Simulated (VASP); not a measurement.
Method: AM05 GGA, VASP's PBE PAW potentials (set 64) (plane waves; VASP).

A VASP calculation is set up with these files.

### POSCAR
```
MnAs
3.5645720
  0.5000001035  -0.8660254600   0.0000000000
  0.5000001035   0.8660254600   0.0000000000
  0.0000000000   0.0000000000   1.4899669098
Mn As
2 2
Cart
  0.0000000000   0.0000000000   0.7449834549
  0.0000000000   0.0000000000   0.0000000000
  0.5000001035   0.2886757307   0.3724917274
  0.5000001035  -0.2886757307   1.1174751823
```

**INCAR**
```
SYSTEM = MnAs
PREC = Accurate
ENCUT = 520
EDIFF = 1E-7
NELM = 100
ALGO = Normal
LREAL = .FALSE.
LASPH = .TRUE.
ISMEAR = 0
SIGMA = 0.05
GGA = AM
LMAXMIX = 4
ISPIN = 2
MAGMOM = 2.4 2.4 -0.1 -0.1
LORBIT = 11
LWAVE = .FALSE.
LCHARG = .FALSE.
ICHARG = 11
```

KPOINTS:
```
k-points along high-symmetry lines
10
Line-mode
Reciprocal
  0.000000   0.000000   0.000000 ! GAMMA
  0.000000   0.500000   0.000000 ! M

  0.000000   0.500000   0.000000 ! M
 -0.333333   0.666667   0.000000 ! K

 -0.333333   0.666667   0.000000 ! K
  0.000000   0.000000   0.000000 ! GAMMA

  0.000000   0.000000   0.000000 ! GAMMA
  0.000000   0.000000   0.500000 ! A

  0.000000   0.000000   0.500000 ! A
  0.000000   0.500000   0.500000 ! L

  0.000000   0.500000   0.500000 ! L
 -0.333333   0.666667   0.500000 ! H

 -0.333333   0.666667   0.500000 ! H
  0.000000   0.000000   0.500000 ! A

  0.000000   0.500000   0.500000 ! L
  0.000000   0.500000   0.000000 ! M

 -0.333333   0.666667   0.500000 ! H
 -0.333333   0.666667   0.000000 ! K
```

POTCAR, in this order: Mn_pv As (PBE.64 set). Program: vasp_std. Read from the step before: CHGCAR.

What VASP printed:

**OSZICAR**
```
       N       E                     dE             d eps       ncg     rms          rms(c)
DAV:   1     0.339230668922E+03    0.33923E+03   -0.20354E+04  8976   0.167E+03
DAV:   2    -0.118185289665E+02   -0.35105E+03   -0.34124E+03  8848   0.457E+02
DAV:   3    -0.287769137595E+02   -0.16958E+02   -0.16472E+02 10552   0.108E+02
DAV:   4    -0.290858654267E+02   -0.30895E+00   -0.30827E+00  9008   0.140E+01
DAV:   5    -0.290904271087E+02   -0.45617E-02   -0.45615E-02 10136   0.190E+00
DAV:   6    -0.290905728138E+02   -0.14571E-03   -0.14571E-03  9208   0.326E-01
DAV:   7    -0.290905791905E+02   -0.63767E-05   -0.63760E-05 10216   0.656E-02
DAV:   8    -0.290905795046E+02   -0.31407E-06   -0.31429E-06  8808   0.140E-02
DAV:   9    -0.290905795216E+02   -0.17089E-07   -0.16696E-07  6664   0.319E-03
   1 F= -.29090580E+02 E0= -.29087962E+02  d E =-.523551E-02  mag=     4.7849
```

File OUTCAR:
```



 magnetization (x)

# of ion       s       p       d       tot
------------------------------------------
    1        0.027   0.018   2.317   2.361
    2        0.027   0.018   2.317   2.361
    3        0.000  -0.090   0.005  -0.084
    4        0.000  -0.090   0.005  -0.084
--------------------------------------------------
tot          0.054  -0.144   4.644   4.554
```
(Selected blocks of OUTCAR.)

**OUTCAR**
```
 val. band max:        8.1988184047   @ k =   0.0000   0.5000   0.3889

 cond. band min:       8.2148894110   @ k =   0.0000   0.0000   0.2778



 spin component 1

 k-point     1 :       0.0000    0.0000    0.0000
  band No.  band energies     occupation
      1     -40.9330      1.00000
      2     -40.9330      1.00000
      3     -40.9108      1.00000
      4     -40.9108      1.00000
      5     -40.8472      1.00000
      6     -40.6359      1.00000
      7      -5.9115      1.00000
      8      -2.5767      1.00000
      9       1.1192      1.00000
     10       3.7171      1.00000
     11       3.7172      1.00000
     12       4.7315      1.00000
     13       5.4550      1.00000
     14       5.4550      1.00000
     15       5.8218      1.00000
     16       5.8218      1.00000
     17       7.0092      1.00000
     18       7.0092      1.00000
     19       8.7793      0.00000
     20       9.0058      0.00000
     21       9.0058      0.00000
     22      10.4061      0.00000
     23      11.9995      0.00000
     24      11.9996      0.00000

 k-point     2 :       0.0000    0.0556    0.0000
  band No.  band energies     occupation
      1     -40.9334      1.00000
      2     -40.9331      1.00000
      3     -40.9112      1.00000
      4     -40.9109      1.00000
      5     -40.8471      1.00000
      6     -40.6359      1.00000
      7      -5.8679      1.00000
      8      -2.5729      1.00000
      9       1.1698      1.00000
     10       3.7056      1.00000
     11       3.7298      1.00000
     12       4.7213      1.00000
     13       5.4035      1.00000
     14       5.4286      1.00000
     15       5.7683      1.00000
     16       5.8403      1.00000
     17       6.9913      1.00000
     18       7.0078      1.00000
     19       8.7670      0.00000
     20       8.7748      0.00000
     21       8.9501      0.00000
     22      10.4761      0.00000
     23      11.4282      0.00000
...
```

The density is held fixed in this step, so its total energy and stress have no physical meaning. The printed moments are summed over the k-points of the path only, not over a full mesh. The result is a metal: the "val. band max" and "cond. band min" are only the levels nearest the Fermi level on the path, not the edges of a gap.

The compound is MnAs in the NiAs type structure. It was relaxed first, which changed the volume by -14 %.
